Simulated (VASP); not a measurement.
# CuAs in VASP: further runs, part 4 of 4

VASP 6.6.1. The steps go on from the part before.

**6. Single point, PBEsol (atom 2 (As) moved 0.05 Å along z)**

Contents of INCAR:

```
PREC = Accurate
ENCUT = 520
EDIFF = 1E-6
ISMEAR = 0
SIGMA = 0.05
LREAL = False
LASPH = True
NELM = 100
ALGO = Normal
ISIF = 2
LWAVE = False
LCHARG = False
GGA = PS
NBANDS = 15
```

Contents of KPOINTS:

```
regular mesh
0
Gamma
  12 12 12
```

Contents of POSCAR:

```
CuAs
1.0
    0.0000000000      2.6802662020      2.6802662020
    2.6802662020      0.0000000000      2.6802662020
    2.6802662020      2.6802662020      0.0000000000
Cu As
1 1
Direct
    0.0000000000      0.0000000000      0.0000000000
    0.2593274317      0.2593274317      0.2406725683
```

Potentials or basis: VASP PAW PBE potentials, release 64 (Cu, As).

Run with:

```console
cat potpaw_PBE.64/Cu/POTCAR potpaw_PBE.64/As/POTCAR > POTCAR
mpirun -np 1 vasp_std > vasp.out
```

OUTCAR:

```text
PREC = Accurate
   ENCUT = 520
   EDIFF = 1E-6
   ISMEAR = 0
   LREAL = False
   LASPH = True
   NELM = 100
   ISIF = 2
   GGA = PS

 ion  position               nearest neighbor table
   1  0.000  0.000  0.000-   2 2.29   2 2.29   2 2.35   2 2.35
   2  0.259  0.259  0.241-   1 2.29   1 2.29   1 2.35   1 2.35

  LATTYP: Found a face centered cubic cell.
 ALAT       =     5.3605324040

  Lattice vectors:

 A1 = (   0.0000000000,   2.6802662020,   2.6802662020)
 A2 = (   2.6802662020,   0.0000000000,   2.6802662020)
 A3 = (   2.6802662020,   2.6802662020,   0.0000000000)

Analysis of symmetry for initial positions (statically):
=====================================================================
 Subroutine PRICEL returns:
 Original cell was already a primitive cell.

 Routine SETGRP: Setting up the symmetry group for a
 face centered cubic supercell.

 Subroutine GETGRP returns: Found  4 space group operations
 (whereof  4 operations were pure point group operations)
 out of a pool of 48 trial point group operations.

The static configuration has the point symmetry C_2v.

Analysis of symmetry for dynamics (positions and initial velocities):
=====================================================================
 Subroutine PRICEL returns:
 Original cell was already a primitive cell.

 Routine SETGRP: Setting up the symmetry group for a
 face centered cubic supercell.

 Subroutine GETGRP returns: Found  4 space group operations
 (whereof  4 operations were pure point group operations)
 out of a pool of 48 trial point group operations.

The dynamic configuration has the point symmetry C_2v.

 Subroutine INISYM returns: Found  4 space group operations
 (whereof  4 operations are pure point group operations),
 and found     1 'primitive' translations

----------------------------------------------------------------------------------------

                                     Primitive cell

  volume of cell :      38.5091

  direct lattice vectors                    reciprocal lattice vectors
     0.000000000  2.680266202  2.680266202    -0.186548634  0.186548634  0.186548634
     2.680266202  0.000000000  2.680266202     0.186548634 -0.186548634  0.186548634
     2.680266202  2.680266202  0.000000000     0.186548634  0.186548634 -0.186548634

  length of vectors
     3.790468814  3.790468814  3.790468814     0.323111713  0.323111713  0.323111713

  position of ions in fractional coordinates (direct lattice)
     0.000000000  0.000000000  0.000000000
     0.259327432  0.259327432  0.240672568

  ion indices of the primitive-cell ions
   primitive index   ion index
                 1           1
                 2           2

----------------------------------------------------------------------------------------

 KPOINTS: regular mesh

Automatic generation of k-mesh.
 Grid dimensions read from file:
 generate k-points for:   12   12   12

 Generating k-lattice:

  Cartesian coordinates                     Fractional coordinates (reciprocal lattice)
    -0.015545720  0.015545720  0.015545720     0.083333333  0.000000000  0.000000000
     0.015545720 -0.015545720  0.015545720     0.000000000  0.083333333  0.000000000
     0.015545720  0.015545720 -0.015545720     0.000000000  0.000000000  0.083333333

  Length of vectors
     0.026925976  0.026925976  0.026925976

  Shift w.r.t. Gamma in fractional coordinates (k-lattice)
     0.000000000  0.000000000  0.000000000

 Subroutine IBZKPT returns following result:
 ===========================================

 Found    280 irreducible k-points:

 Following reciprocal coordinates:
            Coordinates               Weight
  0.000000  0.000000  0.000000      1.000000
  0.083333  0.000000  0.000000      4.000000
  0.000000  0.000000  0.083333      4.000000
  0.166667  0.000000  0.000000      4.000000
  0.000000  0.000000  0.166667      4.000000
  0.250000  0.000000  0.000000      4.000000
[... 16 lines left out ...]
  0.083333  0.083333 -0.166667      4.000000
  0.333333  0.083333  0.000000      4.000000
 [... further k-points ...]
   k-points           NKPTS =    280   k-points in BZ     NKDIM =    280   number of bands    NBANDS=     15
   number of dos      NEDOS =    301   number of ions     NIONS =      2
   total plane-waves  NPLWV =  21952
   dimension x,y,z NGX =    28 NGY =   28 NGZ =   28
   dimension x,y,z NGXF=    56 NGYF=   56 NGZF=   56
   ions per type =               1   1
   NGX,Y,Z   is equivalent  to a cutoff of  12.28, 12.28, 12.28 a.u.
   NGXF,Y,Z  is equivalent  to a cutoff of  24.56, 24.56, 24.56 a.u.
 SYSTEM =  unknown system
   PREC   = accura    normal or accurate (medium, high low for compatibility)
   ISTART =      0    job   : 0-new  1-cont  2-samecut
   ICHARG =      2    charge: 1-file 2-atom 10-const
   ISPIN  =      1    spin polarized calculation?
   LNONCOLLINEAR =      F non collinear calculations
   LSORBIT =      F    spin-orbit coupling
   LASPH  =      T    aspherical Exc in radial PAW
   ENCUT  =  520.0 eV  38.22 Ry    6.18 a.u.   7.05  7.05  7.05*2*pi/ulx,y,z
   NELM   =    100;   NELMIN=  2; NELMDL= -5     # of ELM steps
   EDIFF  = 0.1E-05   stopping-criterion for ELM
   LREAL  =      F    real-space projection
   EDIFFG = 0.1E-04   stopping-criterion for IOM
   NSW    =      0    number of steps for IOM
   IBRION =     -1    ionic relax: 0-MD 1-quasi-New 2-CG
   NFREE  =      0    steps in history (QN), initial steepest desc. (CG)
   ISIF   =      2    stress and relaxation
   ISYM   =      2    0-nonsym 1-usesym 2-fastsym
   POTIM  = 0.5000    time-step for ionic-motion
   TEBEG  =    0.0;   TEEND  =   0.0 temperature during run
   PSTRESS=    0.0 pullay stress
   NELECT =      16.0000    total number of electrons
   NUPDOWN=      -1.0000    fix difference up-down
   EMIN   =  10.00;   EMAX   =-10.00  energy-range for DOS
   EFERMI =   0.00;   METHOD = LEGACY
   ISMEAR =     0;   SIGMA  =   0.05  broadening in eV -4-tet -1-fermi 0-gaus
   EFERMI_NEDOS =   21; number of points for ismear=-14 and -15
   IALGO  =     38    algorithm
   IMIX   =      4    mixing-type and parameters
     AMIX     =   0.40;   BMIX     =  1.00
     AMIX_MAG =   1.60;   BMIX_MAG =  1.00
  volume/ion in A,a.u.               =      19.25       129.94
  Fermi-wavevector in a.u.,A,eV,Ry     =   1.221594  2.308478 20.303864  1.492292
  Thomas-Fermi vector in A             =   2.356771
   LORBIT       =      0    0 simple, 1 ext, 2 COOP (PROOUT), +10 PAW based schemes
   GGA     = PS    functional components
   LHFCALC =     F    Hartree Fock is set to
   AEXX    =    0.0000 exact exchange contribution
   IVDW    =     0    specifies the selected vdW correction
   LEPSILON=     F    determine dielectric tensor
   LRPA    =     F    only Hartree local field effects (RPA)
 non-spin polarized calculation
 Gauss-broadening in eV      SIGMA  =   0.05
  energy-cutoff  :      520.00
  volume of cell :       38.51
 maximum number of plane-waves:      1056
   NGX = 15   NGY = 15   NGZ = 15

 number of electron      15.9999999 magnetization

 Free energy of the ion-electron system (eV)
  ---------------------------------------------------
  ext. energy  EPLUGINS =         0.00000000
  ---------------------------------------------------
  free energy    TOTEN  =        -8.72159790 eV

  energy without entropy =       -8.72016452  energy(sigma->0) =       -8.72088121

 E-fermi :   3.9680     XC(G=0): -10.2860

 val. band max:        3.9529535043   @ k =   0.2500   0.0000   0.5000
 cond. band min:       3.9781234494   @ k =   0.3333   0.2500   0.0000
 fundamental gap:      0.0251699452
 Fermi energy:         3.9680329924

 k-point     1 :       0.0000    0.0000    0.0000
  band No.  band energies     occupation
      1      -8.2902      2.00000
      2      -0.2043      2.00000
      3      -0.1505      2.00000
      4      -0.0856      2.00000
      5       0.7812      2.00000
      6       0.7870      2.00000
      7       6.5513      0.00000
      8       6.5795      0.00000
      9       6.5895      0.00000
     10       8.3719      0.00000
     11      10.8404      0.00000
     12      10.8687      0.00000
     13      10.9105      0.00000
     14      15.4989      0.00000
     15      16.9382      0.00000
[... 397 lines left out ...]
 k-point    24 :       0.3333    0.0833    0.0000
  band No.  band energies     occupation
      1      -7.3502      2.00000
      2      -0.6806      2.00000
      3      -0.0171      2.00000
      4       0.0611      2.00000
      5       0.7385      2.00000
      6       0.8177      2.00000
      7       2.1985      2.00000
      8       5.1013      0.00000
      9       5.1842      0.00000
     10       9.3750      0.00000
     11      11.3488      0.00000
     12      12.1761      0.00000
     13      12.9235      0.00000
     14      15.5688      0.00000
     15      16.3916      0.00000

 [... further k-points ...]
[... 5 lines left out ...]
  --------------------------------------------------------------------------------------
  -------------------------------------------------------------------------------------
  Total        0.1003773      0.1003773      0.0591396     -0.5094981      0.0000000      0.0000000
  in kB        4.1762078      4.1762078      2.4605116    -21.1977293      0.0000000      0.0000000
  external PRESSURE =       3.6043090 kB  Pullay stress =       0.0000000 kB

 VOLUME and BASIS-vectors are now :
 -----------------------------------------------------------------------------
  energy-cutoff  :      520.00
  volume of cell :       38.51
      direct lattice vectors                 reciprocal lattice vectors
     0.000000000  2.680266202  2.680266202    -0.186548634  0.186548634  0.186548634
     2.680266202  0.000000000  2.680266202     0.186548634 -0.186548634  0.186548634
     2.680266202  2.680266202  0.000000000     0.186548634  0.186548634 -0.186548634

 POSITION                                       TOTAL-FORCE (eV/Angst)
 -----------------------------------------------------------------------------------
      0.00000      0.00000      0.00000        -0.000000     -0.000000      0.358208
      1.34013      1.34013      1.39013         0.000000      0.000000     -0.358208
 -----------------------------------------------------------------------------------
    total drift:                               -0.000000     -0.000000      0.000017

  FREE ENERGIE OF THE ION-ELECTRON SYSTEM (eV)
  ---------------------------------------------------
  free  energy   TOTEN  =        -8.7215978989 eV

  energy  without entropy=       -8.7201645190  energy(sigma->0) =       -8.72088121
```

stdout:

```text
POSCAR found type information on POSCAR CuAs
 POSCAR found :  2 types and       2 ions
 scaLAPACK will be used
 -----------------------------------------------------------------------------
|                                                                             |
|                                                                             |
|     You enforced a specific xc type in the INCAR file but a different       |
|     I HOPE YOU KNOW WHAT YOU ARE DOING!                                     |
|                                                                             |
 -----------------------------------------------------------------------------

 LDA part: xc-table for (Slater+PW92), standard interpolation
 POSCAR, INCAR and KPOINTS ok, starting setup
 FFT: planning ... GRIDC
 FFT: planning ... GRID_SOFT
 FFT: planning ... GRID
 WAVECAR not read
 entering main loop
```

It took 2.4 min on 1 thread of Intel Xeon Platinum 8259CL at 2.50GHz (Skylake/Cascade Lake), shared host; peak memory 0.29 GiB.

What came out:

| Item | Value |
| --- | --- |
| Free energy | -8.7216 eV |
| Pressure | 0.4 GPa |
| Largest force | 0.358 eV/Å |
| Band gap on the k mesh | zero (bands 8 and 9 overlap by 3.92 eV) |

Forces in eV/Å, atoms in the order of the input:
```
Cu   0.000  0.000  0.358
As   0.000  0.000 -0.358
```

Stress tensor (GPa, compression positive):
```
 0.42 -2.12  0.00
-2.12  0.42  0.00
 0.00  0.00  0.25
```

Levels at points of the mesh, in eV from the Fermi level:
```tsv
k point	band 5	band 6	band 7	band 8	band 9	band 10	band 11	band 12
(0.00, 0.00, 0.00)	-3.19	-3.18	2.58	2.61	2.62	4.40	6.87	6.90
(0.50, 0.00, 0.00)	-3.17	-3.13	-3.00	1.02	1.17	4.73	7.40	7.61
(0.00, 0.00, 0.50)	-3.15	-3.11	-2.93	1.09	1.24	4.68	7.35	7.56
(0.50, 0.50, 0.00)	-3.13	-3.06	-2.64	-1.05	-1.00	3.80	4.67	14.29
(0.00, 0.50, 0.50)	-3.13	-3.06	-2.64	-1.02	-1.02	3.80	4.66	14.25
```

Caveat: the cell differs from its parent crystal (atom 2 (As) moved 0.05 Å along z); the PAW data sets were made with another functional, which shifts forces and pressure a little.

**7. Single point, PBEsol**

This run uses another cell than the first one, of 19.25 Å³/atom.

Contents of INCAR:

```
SYSTEM = CuAs
PREC = Accurate ; ENCUT = 520
EDIFF = 1E-6 ; ISMEAR = 0
SIGMA = 0.05 ; LREAL = .False.
LASPH = .True. ; NELM = 60
ALGO = Normal ; ISIF = 2
LWAVE = .False. ; LCHARG = .False.
GGA = PS ; NBANDS = 15
```

Contents of KPOINTS:

```
Automatic mesh
0
Gamma
  12 12 12
  0 0 0
```

Contents of POSCAR:

```
CuAs
1.0
    0.0402039930      2.6802662020      2.6802662020
    2.7204701950      0.0000000000      2.7204701950
    2.6802662020      2.6802662020      0.0402039930
Cu As
1 1
Direct
    0.0000000000      0.0000000000      0.0000000000
    0.2500000000      0.2500000000      0.2500000000
```

Potentials or basis: VASP PAW PBE potentials, release 64 (Cu, As).

Run with:

```console
cat potpaw_PBE.64/Cu/POTCAR potpaw_PBE.64/As/POTCAR > POTCAR
mpirun -np 1 vasp_std > vasp.out
```

OUTCAR:

```text
SYSTEM = CuAs
   PREC = Accurate
   ENCUT = 520
   EDIFF = 1E-6
   ISMEAR = 0
   LREAL = .False.
   LASPH = .True.
   NELM = 60
   ISIF = 2
   GGA = PS

 ion  position               nearest neighbor table
   1  0.000  0.000  0.000-   2 2.30   2 2.30   2 2.34   2 2.34
   2  0.250  0.250  0.250-   1 2.30   1 2.30   1 2.34   1 2.34

  LATTYP: Found a body centered orthorhombic cell.
 ALAT       =     3.7336117815
 B/A-ratio  =     1.0304568528
 C/A-ratio  =     1.4357498095

  Lattice vectors:

 A1 = (   0.0402039930,  -2.6802662020,   2.6802662020)
[... 609 lines left out ...]
     10       9.4262      0.00000
     11      10.8825      0.00000
     12      12.0535      0.00000
     13      13.2333      0.00000
     14      15.8972      0.00000
     15      17.5937      0.00000

 [... further k-points ...]
[... 5 lines left out ...]
  --------------------------------------------------------------------------------------
  -------------------------------------------------------------------------------------
  Total        0.0955909      0.1027796      0.0955909      0.0000000      0.0000000     -0.3870165
  in kB        3.9779645      4.2771221      3.9779645      0.0000000      0.0000000    -16.1054922
  external PRESSURE =       4.0776837 kB  Pullay stress =       0.0000000 kB

 VOLUME and BASIS-vectors are now :
 -----------------------------------------------------------------------------
  energy-cutoff  :      520.00
  volume of cell :       38.50
      direct lattice vectors                 reciprocal lattice vectors
     0.040203993  2.680266202  2.680266202    -0.189389477  0.186548634  0.189389477
     2.720470195  0.000000000  2.720470195     0.183791758 -0.186548634  0.183791758
     2.680266202  2.680266202  0.040203993     0.189389477  0.186548634 -0.189389477

 POSITION                                       TOTAL-FORCE (eV/Angst)
 -----------------------------------------------------------------------------------
      0.00000      0.00000      0.00000         0.000000      0.304912      0.000000
      1.36024      1.34013      1.36024        -0.000000     -0.304912     -0.000000
 -----------------------------------------------------------------------------------
    total drift:                               -0.000001      0.000247     -0.000001

  FREE ENERGIE OF THE ION-ELECTRON SYSTEM (eV)
  ---------------------------------------------------
  free  energy   TOTEN  =        -8.7247291546 eV

  energy  without entropy=       -8.7232084332  energy(sigma->0) =       -8.72396879
```

Run time: 2.8 min. Hardware: 1 thread of Intel Xeon Platinum 8259CL at 2.50GHz (Skylake/Cascade Lake), shared host; peak memory 0.3 GiB.

Results:

```
Free energy            : -8.7247 eV
Pressure               : 0.4 GPa
Largest force          : 0.305 eV/Å
Band gap on the k mesh : zero (bands 8 and 9 overlap by 3.90 eV)
```

Forces on the atoms (eV/Å):
```
Cu   0.000  0.305  0.000
As   0.000 -0.305  0.000
```

Caveat: the PAW data sets were made with another functional, which shifts forces and pressure a little.

**8. Summary**

```csv
cell,gap on the mesh (eV),pressure (GPa),largest force (eV/Å)
"a = 3.739 Å, angles 60.0°, 2 atoms, atomic positions A",none,4.2,-
"a = 3.765 Å, angles 60.0°, 2 atoms, atomic positions A",none,2.1,-
"a = 3.816 Å, angles 60.0°, 2 atoms, atomic positions A",none,-1.5,-
"a = 3.840 Å, angles 60.0°, 2 atoms, atomic positions A",none,-2.9,-
"a = 3.790 Å, angles 60.0°, 2 atoms, atomic positions B",none,0.4,0.36
"a = 3.791, b = 3.847 Å, angles 59.5, 59.0, 59.5°, 2 atoms, atomic positions A",none,0.4,0.30
```

Alike in all rows: task single point; level PBEsol; potentials or basis VASP PAW PBE potentials, release 64 (Cu, As); no spin polarisation; k mesh 12 × 12 × 12; cutoff (eV) 520; smearing gaussian 0.05 eV.

Caveats: the PAW data sets were made with another functional, which shifts forces and pressure a little; the cell stands under pressure (at least some runs).

Absolute energies hang on the potentials; compare differences alone.
